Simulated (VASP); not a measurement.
Level of theory: PBE GGA, VASP's PBE PAW potentials (set 64) (plane waves; VASP).

A VASP calculation is set up with these files.

### INCAR
```
# general
SYSTEM   =  HfS2
PREC     =  Accurate
ENCUT    =  480   # plane-wave cut-off (eV)
LREAL    =  .FALSE.   # projection in real space or not
LASPH    =  .TRUE.   # aspherical one-centre terms

# electronic loop
EDIFF    =  1E-7
NELM     =  100
ALGO     =  Normal
LMAXMIX  =  6

# smearing
ISMEAR   =  0
SIGMA    =  0.05   # width (eV)

# functional
GGA      =  PE

# ions
IBRION   =  2
NSW      =  30   # most ionic steps
ISIF     =  2
EDIFFG   =  -0.01   # ionic stop

# output
LWAVE    =  .FALSE.
LCHARG   =  .FALSE.
```

File POSCAR:
```
HfS2
1.0
  1.8242401190  -3.2860634069   0.0000000000
  1.8242401190   3.2860634069   0.0000000000
  0.0000000000   0.0000000000   6.5570442523
Hf S
1 2
direct
  0.0000000000   0.0000000000   0.0000000000
  0.3333330000   0.6666670000   0.2199338795
  0.6666670000   0.3333330000   0.7800661205
```

**KPOINTS**
```
Automatic mesh
0
Gamma
6 6 4
0 0 0
```

POTCAR, in this order: Hf_pv S (PBE.64 set). Program: vasp_std.

What VASP printed:

### OSZICAR
```
       N       E                     dE             d eps       ncg     rms          rms(c)
DAV:   1     0.953416573528E+02    0.95342E+02   -0.10538E+04  1426   0.120E+03
DAV:   2    -0.184982948954E+02   -0.11384E+03   -0.11195E+03  1803   0.246E+02
DAV:   3    -0.248139298737E+02   -0.63156E+01   -0.63016E+01  1949   0.536E+01
DAV:   4    -0.249012198302E+02   -0.87290E-01   -0.87244E-01  1974   0.730E+00
DAV:   5    -0.249033153942E+02   -0.20956E-02   -0.20954E-02  1957   0.101E+00    0.445E+01
DAV:   6    -0.229667067846E+02    0.19366E+01   -0.66691E+00  1725   0.125E+01    0.348E+01
DAV:   7    -0.229109151254E+02    0.55792E-01   -0.16414E+00  2047   0.798E+00    0.465E+00
DAV:   8    -0.228653152687E+02    0.45600E-01   -0.26438E-01  1711   0.303E+00    0.155E+00
DAV:   9    -0.228626302752E+02    0.26850E-02   -0.22525E-02  1914   0.103E+00    0.790E-01
DAV:  10    -0.228627307534E+02   -0.10048E-03   -0.30383E-03  1956   0.318E-01    0.255E-01
DAV:  11    -0.228627971458E+02   -0.66392E-04   -0.21024E-04  1969   0.101E-01    0.227E-01
DAV:  12    -0.228628021468E+02   -0.50010E-05   -0.36999E-05  2040   0.365E-02    0.404E-02
DAV:  13    -0.228628062574E+02   -0.41107E-05   -0.79679E-06  1845   0.178E-02    0.188E-02
DAV:  14    -0.228628064773E+02   -0.21991E-06   -0.77383E-07  2026   0.684E-03    0.344E-03
DAV:  15    -0.228628066126E+02   -0.13530E-06   -0.30907E-07  1756   0.394E-03    0.335E-03
DAV:  16    -0.228628066474E+02   -0.34725E-07   -0.49001E-08  1370   0.146E-03
   1 F= -.22862807E+02 E0= -.22862807E+02  d E =-.228628E+02
       N       E                     dE             d eps       ncg     rms          rms(c)
DAV:   1    -0.228702940031E+02   -0.74874E-02   -0.72677E-01  1410   0.428E+00    0.922E-01
DAV:   2    -0.228731474987E+02   -0.28535E-02   -0.34672E-02  1844   0.114E+00    0.546E-01
DAV:   3    -0.228730018814E+02    0.14562E-03   -0.66358E-04  1908   0.176E-01    0.284E-01
DAV:   4    -0.228729792366E+02    0.22645E-04   -0.26034E-04  1963   0.867E-02    0.893E-02
DAV:   5    -0.228729838941E+02   -0.46575E-05   -0.20658E-05  1900   0.285E-02    0.254E-02
DAV:   6    -0.228729819574E+02    0.19366E-05   -0.42180E-06  1900   0.115E-02    0.141E-02
DAV:   7    -0.228729817130E+02    0.24447E-06   -0.18578E-06  1837   0.718E-03    0.435E-03
DAV:   8    -0.228729817353E+02   -0.22379E-07   -0.19221E-07  1646   0.271E-03
   2 F= -.22872982E+02 E0= -.22872982E+02  d E =-.101751E-01
       N       E                     dE             d eps       ncg     rms          rms(c)
DAV:   1    -0.228738642018E+02   -0.88249E-03   -0.69402E-01  1410   0.419E+00    0.912E-01
DAV:   2    -0.228765811898E+02   -0.27170E-02   -0.32961E-02  1816   0.111E+00    0.536E-01
DAV:   3    -0.228764398467E+02    0.14134E-03   -0.64726E-04  1929   0.175E-01    0.275E-01
DAV:   4    -0.228764197774E+02    0.20069E-04   -0.24485E-04  1907   0.845E-02    0.846E-02
DAV:   5    -0.228764240843E+02   -0.43069E-05   -0.18718E-05  1935   0.273E-02    0.244E-02
DAV:   6    -0.228764223482E+02    0.17361E-05   -0.36787E-06  1893   0.108E-02    0.135E-02
DAV:   7    -0.228764221224E+02    0.22582E-06   -0.17553E-06  1837   0.699E-03    0.416E-03
DAV:   8    -0.228764221473E+02   -0.24889E-07   -0.19730E-07  1576   0.276E-03
   3 F= -.22876422E+02 E0= -.22876422E+02  d E =-.136155E-01
       N       E                     dE             d eps       ncg     rms          rms(c)
DAV:   1    -0.228764197523E+02    0.23701E-05   -0.11442E-03  1466   0.170E-01    0.366E-02
DAV:   2    -0.228764243202E+02   -0.45678E-05   -0.52216E-05  1865   0.441E-02    0.211E-02
DAV:   3    -0.228764242502E+02    0.69951E-07   -0.11338E-06  1886   0.724E-03    0.100E-02
DAV:   4    -0.228764243920E+02   -0.14180E-06   -0.34453E-07  1844   0.319E-03    0.299E-03
DAV:   5    -0.228764244425E+02   -0.50515E-07   -0.16817E-08  1048   0.907E-04
   4 F= -.22876424E+02 E0= -.22876424E+02  d E =-.136178E-01
       N       E                     dE             d eps       ncg     rms          rms(c)
DAV:   1    -0.228765945572E+02   -0.17017E-03   -0.20921E-02  1410   0.732E-01    0.133E-01
DAV:   2    -0.228766785698E+02   -0.84013E-04   -0.96939E-04  2047   0.196E-01    0.946E-02
DAV:   3    -0.228766704520E+02    0.81178E-05   -0.18152E-05  1879   0.309E-02    0.579E-02
DAV:   4    -0.228766681440E+02    0.23080E-05   -0.16339E-05  2026   0.248E-02    0.926E-03
DAV:   5    -0.228766681782E+02   -0.34129E-07   -0.22060E-06  1767   0.100E-02    0.533E-03
DAV:   6    -0.228766681665E+02    0.11625E-07   -0.36768E-08  1363   0.139E-03
   5 F= -.22876668E+02 E0= -.22876668E+02  d E =-.243724E-03
       N       E                     dE             d eps       ncg     rms          rms(c)
DAV:   1    -0.228766598401E+02    0.83380E-05   -0.35577E-02  1424   0.955E-01    0.173E-01
DAV:   2    -0.228768025728E+02   -0.14273E-03   -0.16460E-03  2047   0.255E-01    0.124E-01
DAV:   3    -0.228767887911E+02    0.13782E-04   -0.30927E-05  1893   0.403E-02    0.758E-02
DAV:   4    -0.228767849237E+02    0.38674E-05   -0.27953E-05  2019   0.325E-02    0.121E-02
DAV:   5    -0.228767849888E+02   -0.65129E-07   -0.37803E-06  1781   0.131E-02    0.695E-03
DAV:   6    -0.228767849711E+02    0.17715E-07   -0.63071E-08  1427   0.182E-03
   6 F= -.22876785E+02 E0= -.22876785E+02  d E =-.360529E-03
```

### OUTCAR
```
------------------------ aborting loop because EDIFF is reached ----------------------------------------
  FORCE on cell =-STRESS in cart. coord.  units (eV):
  Direction    XX          YY          ZZ          XY          YZ          ZX
  --------------------------------------------------------------------------------------
  Total       -0.3767961     -2.2322601      0.0383207      0.0000000      0.0022676      0.0000000
  in kB       -7.6792871    -45.4945460      0.7809953      0.0000000      0.0462141      0.0000000
  external PRESSURE =     -17.4642793 kB  Pullay stress =       0.0000000 kB
  volume of cell :       78.61
      direct lattice vectors                 reciprocal lattice vectors
     1.824240119 -3.286063407  0.000000000     0.274086725 -0.152157746  0.000000000
     1.824240119  3.286063407  0.000000000     0.274086725  0.152157746  0.000000000
     0.000000000  0.000000000  6.557044252     0.000000000  0.000000000  0.152507740
  FREE ENERGIE OF THE ION-ELECTRON SYSTEM (eV)
  ---------------------------------------------------
  free  energy   TOTEN  =       -22.8767849711 eV

  energy  without entropy=      -22.8767849711  energy(sigma->0) =      -22.87678497

 reached required accuracy - stopping structural energy minimisation
```
(Selected blocks of OUTCAR.)

CONTCAR:
```
HfS2
   1.00000000000000
     1.8242401189999999   -3.2860634068999999    0.0000000000000000
     1.8242401189999999    3.2860634068999999    0.0000000000000000
     0.0000000000000000    0.0000000000000000    6.5570442522999999
  Hf              S
     1     2
Direct
     0.0000000000000000    0.0000000000000000    1.0000000000000000
     0.3310678569893147    0.6689321430106853    0.2146079388018283
     0.6689321430106853    0.3310678569893147    0.7853920611981716
```

OUTCAR:
```
 val. band max:        1.7968026508   @ k =   0.0000   0.0000   0.0000

 cond. band min:       3.1414281913   @ k =   0.5000   0.5000   0.5000


 Fermi energy:         2.1018499315

 k-point     1 :       0.0000    0.0000    0.0000
  band No.  band energies     occupation
      1     -29.0276      2.00000
      2     -28.9161      2.00000
      3     -28.9074      2.00000
      4     -10.9163      2.00000
      5      -9.4447      2.00000
      6      -2.2552      2.00000
      7      -1.0374      2.00000
      8      -0.8144      2.00000
      9       1.4947      2.00000
     10       1.6041      2.00000
     11       1.7968      2.00000
     12       3.6375      0.00000
     13       3.9384      0.00000
     14       4.5639      0.00000
     15       7.0034      0.00000

 k-point     2 :       0.1667   -0.0000    0.0000
  band No.  band energies     occupation
      1     -29.0211      2.00000
      2     -28.9478      2.00000
      3     -28.9228      2.00000
      4     -10.6275      2.00000
      5      -9.4854      2.00000
      6      -1.9366      2.00000
      7      -1.2037      2.00000
      8      -0.8274      2.00000
      9       0.3142      2.00000
     10       1.0691      2.00000
     11       1.6981      2.00000
     12       3.7784      0.00000
     13       4.4461      0.00000
     14       5.0050      0.00000
     15       6.8237      0.00000

 k-point     3 :       0.3333   -0.0000    0.0000
  band No.  band energies     occupation
      1     -29.0298      2.00000
      2     -29.0028      2.00000
      3     -28.9393      2.00000
      4     -10.0104      2.00000
      5      -9.5283      2.00000
      6      -2.0605      2.00000
      7      -1.2203      2.00000
      8      -0.7187      2.00000
      9      -0.6411      2.00000
     10       0.5524      2.00000
     11       1.0736      2.00000
     12       3.4080      0.00000
     13       5.2740      0.00000
     14       5.6168      0.00000
     15       7.4654      0.00000
...
```

Without a dispersion term in the relaxation, distances and binding between the weakly bound layers, chains or molecules are unreliable, and so is what depends on them. Unless said otherwise, spin-orbit coupling is left out, though it shifts the bands of the heavy elements here.

The compound is HfS2 in the 1T layered structure. This cell was strained or had an atom moved on purpose. Symmetry was kept, so distortions that lower it aren't found.
